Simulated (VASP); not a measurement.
Input:

```xyz
2
Lattice="0.0000 2.3092 2.3092 2.3092 0.0000 2.3092 2.3092 2.3092 0.0000" Properties=species:S:1:pos:R:3 pbc="T T T"
Ag     0.0000     0.0000     0.0000
F      2.3092     2.3092     2.3092
```

All values below come from PBEsol GGA, VASP's PBE PAW potentials (set 64) (plane waves; VASP 6.6.1). Settings: 620 eV cut-off, 14×14×14 Γ-centred mesh, first-order Methfessel-Paxton smearing of 0.10 eV, potentials Ag F.

Q: Predict the energy per atom (σ→0), pressure, band gap (on the k-mesh) with the smallest direct gap where there is one.

A: 
```json
{
  "band gap (on the k-mesh)": "none (metal, semimetal or under 0.01 eV)",
  "energy per atom (σ→0)": "-3.358 eV/atom",
  "pressure": "19.82 GPa"
}
```

Only differences to runs with the same potentials and settings are physical.

The structure was generated: AgF was put into the rock salt type (Fm-3m), which need not be its known phase. It was relaxed first under an external pressure of 20 GPa.
